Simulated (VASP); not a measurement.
# Sr2SeO (R-3m) in VASP: further runs

Sr2SeO is run at these levels: PBE, r2SCAN; tasks: single point.

All numbers are computed with VASP 6.6.1; they aren't measurements. Logs are shortened: lines on timing, memory, paths and dates and some standing lists are left out, and cuts for length are marked.

### 1 The cell of the first run

The structure is trigonal, space group R-3m (No. 166). Conventional cell: a = 4.012 Å, b = 4.012 Å, c = 20.077 Å, α = 90.00°, β = 90.00°, γ = 120.00°. O (site symmetry -3m) has 6 Sr at 2.71 Å within 3.6 Å. Se (site symmetry -3m) has 6 Sr at 3.02 Å within 4.0 Å. Sr (site symmetry 3m) has 3 O at 2.71 Å and 3 Se at 3.02 Å within 3.6 Å.

### 2 Single point, PBE

Input file INCAR:

```
SYSTEM = Sr2SeO
PREC     = Accurate       ! precision mode
ENCUT    = 520            ! plane-wave cutoff, eV
EDIFF    = 1E-7           ! SCF threshold, eV
ISMEAR   = 0              ! smearing method
SIGMA    = 0.01           ! smearing width, eV
LREAL    = .False.        ! projectors in reciprocal space
LASPH    = .True.         ! aspherical terms in the spheres
NELM     = 60             ! most SCF steps
ALGO     = Normal         ! electronic algorithm
ISIF     = 2              ! what is computed and relaxed
LWAVE    = .False.        ! write WAVECAR
LCHARG   = .True.         ! write CHGCAR
GGA      = PE             ! functional
LELF     = .True.         ! ELF
LVHAR    = .True.       
NBANDS   = 24             ! bands
```

Input file KPOINTS:

```
Automatic mesh
0
Gamma
  4 4 4
  0 0 0
```

Input file POSCAR:

```
Sr2SeO
1.0
    2.0061387411      1.1582447422      6.6924405892
   -2.0061387411      1.1582447422      6.6924405892
    0.0000000000     -2.3164894844      6.6924405892
O Se Sr
1 1 2
Direct
    1.0000000000      0.0000000000      0.0000000000
    0.5000000000      0.5000000000      0.5000000000
    0.2634092758      0.2634092758      0.2634092758
    0.7365907242      0.7365907242      0.7365907242
```

Potentials or basis: VASP PAW PBE potentials, release 64 (O, Se, Sr_sv).

Command:

```bash
cat potpaw_PBE.64/O/POTCAR potpaw_PBE.64/Se/POTCAR potpaw_PBE.64/Sr_sv/POTCAR > POTCAR
mpirun -np 1 vasp_std > vasp.out
```

OUTCAR:

```text
SYSTEM = Sr2SeO
   PREC = Accurate
   ENCUT = 520
   EDIFF = 1E-7
   ISMEAR = 0
   LREAL = .False.
   LASPH = .True.
   NELM = 60
   ISIF = 2
   GGA = PE

 ion  position               nearest neighbor table
   1  0.000  0.000  0.000-   4 2.71   3 2.71   4 2.71   4 2.71   3 2.71   3 2.71
   2  0.500  0.500  0.500-   3 3.02   4 3.02   3 3.02   3 3.02   4 3.02   4 3.02
   3  0.263  0.263  0.263-   1 2.71   1 2.71   1 2.71   2 3.02   2 3.02   2 3.02   4 3.64   4 3.64
                             4 3.64   4 4.52   4 4.52   4 4.52
   4  0.737  0.737  0.737-   1 2.71   1 2.71   1 2.71   2 3.02   2 3.02   2 3.02   3 3.64   3 3.64
                             3 3.64   3 4.52   3 4.52   3 4.52

  LATTYP: Found a trigonal (rhomboedric) cell.
 ALAT       =     7.0820113366
 COS(alpha) =     0.8395134319

  Lattice vectors:

 A1 = (   2.0061387411,   1.1582447422,   6.6924405892)
 A2 = (  -2.0061387411,   1.1582447422,   6.6924405892)
 A3 = (   0.0000000000,  -2.3164894844,   6.6924405892)

Analysis of symmetry for initial positions (statically):
=====================================================================
 Subroutine PRICEL returns:
 Original cell was already a primitive cell.

 Routine SETGRP: Setting up the symmetry group for a
 trigonal (rhombohedral) supercell.

 Subroutine GETGRP returns: Found 12 space group operations
 (whereof 12 operations were pure point group operations)
 out of a pool of 12 trial point group operations.

The static configuration has the point symmetry D_3d.

Analysis of symmetry for dynamics (positions and initial velocities):
=====================================================================
 Subroutine PRICEL returns:
 Original cell was already a primitive cell.

 Routine SETGRP: Setting up the symmetry group for a
 trigonal (rhombohedral) supercell.

 Subroutine GETGRP returns: Found 12 space group operations
 (whereof 12 operations were pure point group operations)
 out of a pool of 12 trial point group operations.

The dynamic configuration has the point symmetry D_3d.

 Subroutine INISYM returns: Found 12 space group operations
 (whereof 12 operations are pure point group operations),
 and found     1 'primitive' translations

----------------------------------------------------------------------------------------

                                     Primitive cell

  volume of cell :      93.3033

  direct lattice vectors                    reciprocal lattice vectors
     2.006138741  1.158244742  6.692440589     0.249235005  0.143895897  0.049807440
    -2.006138741  1.158244742  6.692440589    -0.249235005  0.143895897  0.049807440
     0.000000000 -2.316489484  6.692440589     0.000000000 -0.287791795  0.049807440

  length of vectors
     7.082011337  7.082011337  7.082011337     0.292070023  0.292070023  0.292070023

  position of ions in fractional coordinates (direct lattice)
     0.000000000  0.000000000  0.000000000
     0.500000000  0.500000000  0.500000000
     0.263409276  0.263409276  0.263409276
     0.736590724  0.736590724  0.736590724

  ion indices of the primitive-cell ions
   primitive index   ion index
                 1           1
                 2           2
                 3           3
                 4           4

----------------------------------------------------------------------------------------

 KPOINTS: Automatic mesh

Automatic generation of k-mesh.
 Grid dimensions read from file:
 generate k-points for:    4    4    4

 Generating k-lattice:

  Cartesian coordinates                     Fractional coordinates (reciprocal lattice)
     0.062308751  0.035973974  0.012451860     0.250000000  0.000000000 -0.000000000
    -0.062308751  0.035973974  0.012451860     0.000000000  0.250000000 -0.000000000
     0.000000000 -0.071947949  0.012451860    -0.000000000 -0.000000000  0.250000000

  Length of vectors
     0.073017506  0.073017506  0.073017506

  Shift w.r.t. Gamma in fractional coordinates (k-lattice)
     0.000000000  0.000000000  0.000000000

 Subroutine IBZKPT returns following result:
 ===========================================

 Found     13 irreducible k-points:

 Following reciprocal coordinates:
            Coordinates               Weight
  0.000000  0.000000  0.000000      1.000000
  0.250000  0.000000  0.000000      6.000000
  0.500000  0.000000  0.000000      3.000000
  0.250000  0.250000  0.000000      6.000000
  0.500000  0.250000  0.000000     12.000000
 -0.250000  0.250000  0.000000      6.000000
  0.500000  0.500000  0.000000      3.000000
  0.250000  0.250000  0.250000      2.000000
  0.500000  0.250000  0.250000      6.000000
 -0.250000  0.250000  0.250000      6.000000
  0.500000  0.500000  0.250000      6.000000
 -0.250000  0.500000  0.250000      6.000000
  0.500000  0.500000  0.500000      1.000000
   k-points           NKPTS =     13   k-points in BZ     NKDIM =     13   number of bands    NBANDS=     24
   number of dos      NEDOS =    301   number of ions     NIONS =      4
   total plane-waves  NPLWV = 157464
   dimension x,y,z NGX =    54 NGY =   54 NGZ =   54
   dimension x,y,z NGXF=   108 NGYF=  108 NGZF=  108
   ions per type =               1   1   2
   NGX,Y,Z   is equivalent  to a cutoff of  12.68, 12.68, 12.68 a.u.
   NGXF,Y,Z  is equivalent  to a cutoff of  25.35, 25.35, 25.35 a.u.
 SYSTEM =  Sr2SeO
   PREC   = accura    normal or accurate (medium, high low for compatibility)
   ISTART =      0    job   : 0-new  1-cont  2-samecut
   ICHARG =      2    charge: 1-file 2-atom 10-const
   ISPIN  =      1    spin polarized calculation?
   LNONCOLLINEAR =      F non collinear calculations
   LSORBIT =      F    spin-orbit coupling
   LASPH  =      T    aspherical Exc in radial PAW
   ENCUT  =  520.0 eV  38.22 Ry    6.18 a.u.  13.17 13.17 13.17*2*pi/ulx,y,z
   NELM   =     60;   NELMIN=  2; NELMDL= -5     # of ELM steps
   EDIFF  = 0.1E-06   stopping-criterion for ELM
   LREAL  =      F    real-space projection
   EDIFFG = 0.1E-05   stopping-criterion for IOM
   NSW    =      0    number of steps for IOM
   IBRION =     -1    ionic relax: 0-MD 1-quasi-New 2-CG
   NFREE  =      0    steps in history (QN), initial steepest desc. (CG)
   ISIF   =      2    stress and relaxation
   ISYM   =      2    0-nonsym 1-usesym 2-fastsym
   POTIM  = 0.5000    time-step for ionic-motion
   TEBEG  =    0.0;   TEEND  =   0.0 temperature during run
   PSTRESS=    0.0 pullay stress
   NELECT =      32.0000    total number of electrons
   NUPDOWN=      -1.0000    fix difference up-down
   EMIN   =  10.00;   EMAX   =-10.00  energy-range for DOS
   EFERMI =   0.00;   METHOD = LEGACY
   ISMEAR =     0;   SIGMA  =   0.01  broadening in eV -4-tet -1-fermi 0-gaus
   EFERMI_NEDOS =   21; number of points for ismear=-14 and -15
   IALGO  =     38    algorithm
   IMIX   =      4    mixing-type and parameters
     AMIX     =   0.40;   BMIX     =  1.00
     AMIX_MAG =   1.60;   BMIX_MAG =  1.00
  volume/ion in A,a.u.               =      23.33       157.41
  Fermi-wavevector in a.u.,A,eV,Ry     =   1.145933  2.165499 17.866652  1.313162
  Thomas-Fermi vector in A             =   2.282619
   LORBIT       =      0    0 simple, 1 ext, 2 COOP (PROOUT), +10 PAW based schemes
   GGA     = PE    functional components
   LHFCALC =     F    Hartree Fock is set to
   AEXX    =    0.0000 exact exchange contribution
   IVDW    =     0    specifies the selected vdW correction
   LEPSILON=     F    determine dielectric tensor
   LRPA    =     F    only Hartree local field effects (RPA)
 non-spin polarized calculation
 Gauss-broadening in eV      SIGMA  =   0.01
  energy-cutoff  :      520.00
  volume of cell :       93.30
 maximum number of plane-waves:      2550
 NGX is ok and might be reduce to    54
   NGX = 27   NGY = 27   NGZ = 27

 number of electron      31.9999998 magnetization

 Free energy of the ion-electron system (eV)
  ---------------------------------------------------
  ext. energy  EPLUGINS =         0.00000000
  ---------------------------------------------------
  free energy    TOTEN  =       -20.67652653 eV

  energy without entropy =      -20.67652653  energy(sigma->0) =      -20.67652653

 E-fermi :   2.5198     XC(G=0):  -9.3353

 val. band max:        2.3965928886   @ k =   0.0000   0.0000   0.0000
 cond. band min:       4.3296324536   @ k =   0.5000   0.5000   0.0000
 fundamental gap:      1.9330395650
 Fermi energy:         2.5197731562

 k-point     1 :       0.0000    0.0000    0.0000
  band No.  band energies     occupation
      1     -31.6825      2.00000
      2     -31.6169      2.00000
      3     -14.6819      2.00000
      4     -13.6006      2.00000
      5     -13.6006      2.00000
      6     -13.5485      2.00000
[... 16 lines left out ...]
     23       7.9589      0.00000
     24       8.5646      0.00000

 k-point     2 :       0.2500    0.0000    0.0000
  band No.  band energies     occupation
      1     -31.6605      2.00000
      2     -31.6128      2.00000
      3     -14.6333      2.00000
      4     -13.8607      2.00000
      5     -13.7801      2.00000
      6     -13.6584      2.00000
[... 16 lines left out ...]
     23       8.3916      0.00000
     24       9.1251      0.00000

 k-point     3 :       0.5000    0.0000    0.0000
  band No.  band energies     occupation
      1     -31.6324      2.00000
      2     -31.6148      2.00000
      3     -14.7069      2.00000
      4     -13.9733      2.00000
      5     -13.7637      2.00000
      6     -13.7103      2.00000
[... 16 lines left out ...]
     23      10.0070      0.00000
     24      10.0318      0.00000
[... 217 lines left out ...]
 k-point    12 :      -0.2500    0.5000    0.2500
  band No.  band energies     occupation
      1     -31.6327      2.00000
      2     -31.6145      2.00000
      3     -14.6724      2.00000
      4     -14.0112      2.00000
      5     -13.8475      2.00000
      6     -13.6510      2.00000
[... 16 lines left out ...]
     23       9.4151      0.00000
     24       9.5897      0.00000

 k-point    13 :       0.5000    0.5000    0.5000
  band No.  band energies     occupation
      1     -31.6777      2.00000
      2     -31.6218      2.00000
      3     -14.5969      2.00000
      4     -13.7617      2.00000
      5     -13.5986      2.00000
      6     -13.5986      2.00000
[... 16 lines left out ...]
     23       7.8510      0.00000
     24       7.9600      0.00000

------------------------ aborting loop because EDIFF is reached ----------------------------------------

  FORCE on cell =-STRESS in cart. coord.  units (eV):
  Direction    XX          YY          ZZ          XY          YZ          ZX
  --------------------------------------------------------------------------------------
  -------------------------------------------------------------------------------------
  Total        0.7233639      0.7233639      0.7439661      0.0000000     -0.0000000     -0.0000000
  in kB       12.4213941     12.4213941     12.7751691      0.0000000     -0.0000000     -0.0000000
  external PRESSURE =      12.5393191 kB  Pullay stress =       0.0000000 kB

 VOLUME and BASIS-vectors are now :
 -----------------------------------------------------------------------------
  energy-cutoff  :      520.00
  volume of cell :       93.30
      direct lattice vectors                 reciprocal lattice vectors
     2.006138741  1.158244742  6.692440589     0.249235005  0.143895897  0.049807440
    -2.006138741  1.158244742  6.692440589    -0.249235005  0.143895897  0.049807440
     0.000000000 -2.316489484  6.692440589     0.000000000 -0.287791795  0.049807440

 POSITION                                       TOTAL-FORCE (eV/Angst)
 -----------------------------------------------------------------------------------
      0.00000      0.00000      0.00000         0.000000     -0.000000      0.000000
      0.00000      0.00000     10.03866         0.000000     -0.000000      0.000000
      0.00000      0.00000      5.28855         0.000000      0.000000     -0.069162
      0.00000      0.00000     14.78877         0.000000      0.000000      0.069162
 -----------------------------------------------------------------------------------
    total drift:                               -0.000000     -0.000000     -0.000000

  FREE ENERGIE OF THE ION-ELECTRON SYSTEM (eV)
  ---------------------------------------------------
  free  energy   TOTEN  =       -20.6765265271 eV

  energy  without entropy=      -20.6765265271  energy(sigma->0) =      -20.67652653
```

Run time: 1.7 min. Hardware: 1 thread of Intel Xeon Platinum 8259CL at 2.50GHz (Skylake/Cascade Lake), shared host; peak memory 0.37 GiB.

What came out:

* Free energy: -20.6765 eV
* Pressure: 1.3 GPa
* Largest force: 0.069 eV/Å
* Band gap on the k mesh: 1.93 eV, indirect (least direct gap 2.30 eV)

Forces on the atoms (eV/Å):
```
O    0.000  0.000  0.000
Se   0.000  0.000  0.000
Sr   0.000  0.000 -0.069
Sr   0.000  0.000  0.069
```

Caveat: the k points lie up to 0.46 Å⁻¹ apart.

### 3 Single point, r2SCAN

POSCAR is that of step 2.

Input file INCAR.step1:

```
ALGO     = Normal         # electronic algorithm
EDIFF    = 1E-4           # SCF threshold, eV
ENCUT    = 520            # plane-wave cutoff, eV
GGA      = PE             # functional
ISMEAR   = 0              # smearing method
LASPH    = True           # aspherical terms in the spheres
LCHARG   = False          # write CHGCAR
LREAL    = False          # projectors in reciprocal space
LWAVE    = True           # write WAVECAR
NBANDS   = 24             # bands
NELM     = 100            # most SCF steps
PREC     = Accurate       # precision mode
SIGMA    = 0.01           # smearing width, eV
```

Input file INCAR.step2:

```
ALGO     = Normal         # electronic algorithm
EDIFF    = 1E-6           # SCF threshold, eV
ENCUT    = 520            # plane-wave cutoff, eV
ISIF     = 2              # what is computed and relaxed
ISMEAR   = 0              # smearing method
ISTART   = 1            
LASPH    = True           # aspherical terms in the spheres
LCHARG   = False          # write CHGCAR
LMIXTAU  = True         
LREAL    = False          # projectors in reciprocal space
LWAVE    = False          # write WAVECAR
METAGGA  = R2SCAN         # meta-GGA
NBANDS   = 24             # bands
NELM     = 100            # most SCF steps
PREC     = Accurate       # precision mode
SIGMA    = 0.01           # smearing width, eV
```

Input file KPOINTS:

```
k-points
0
Gamma
  4 4 4
```

Potentials or basis: VASP PAW PBE potentials, release 64 (O, Se, Sr_sv).

Command:

```bash
cat potpaw_PBE.64/O/POTCAR potpaw_PBE.64/Se/POTCAR potpaw_PBE.64/Sr_sv/POTCAR > POTCAR
cp INCAR.step1 INCAR
mpirun -np 1 vasp_std > vasp.out
cp INCAR.step2 INCAR
mpirun -np 1 vasp_std > vasp.out
```

Run time: 5.9 min. Hardware: 1 thread of Intel Xeon Platinum 8259CL at 2.50GHz (Skylake/Cascade Lake), shared host; peak memory 0.44 GiB.

It converged, with:

- Free energy: -60.5148 eV
- Pressure: 0.3 GPa
- Largest force: 0.018 eV/Å
- Band gap on the k mesh: 2.34 eV, indirect (least direct gap 2.89 eV)

Forces on the atoms (eV/Å):
```
O    0.000  0.000  0.000
Se   0.000  0.000  0.000
Sr   0.000  0.000 -0.018
Sr   0.000  0.000  0.018
```

Stress tensor (GPa, compression positive):
```
0.36 0.00 0.00
0.00 0.36 0.00
0.00 0.00 0.18
```

Levels at points of the mesh, in eV from the valence-band top:
```csv
k point,band 12,band 13,band 14,band 15,band 16,band 17,band 18,band 19,band 20,band 21
"(0.00, 0.00, 0.00)",-2.06,-2.06,-0.84,0.00,0.00,2.89,4.67,4.67,4.75,5.48
"(0.50, 0.00, 0.00)",-2.36,-1.89,-1.74,-1.67,-0.69,3.59,3.87,5.38,6.61,6.87
"(0.50, 0.50, 0.00)",-1.97,-1.95,-1.79,-1.17,-0.59,2.34,5.64,5.67,6.35,7.08
"(0.50, 0.50, 0.50)",-2.18,-1.97,-1.97,-0.21,-0.21,3.73,4.71,5.35,5.35,5.91
```

Caveat: the k points lie up to 0.46 Å⁻¹ apart; the PAW data sets were made with another functional, which shifts forces and pressure a little.
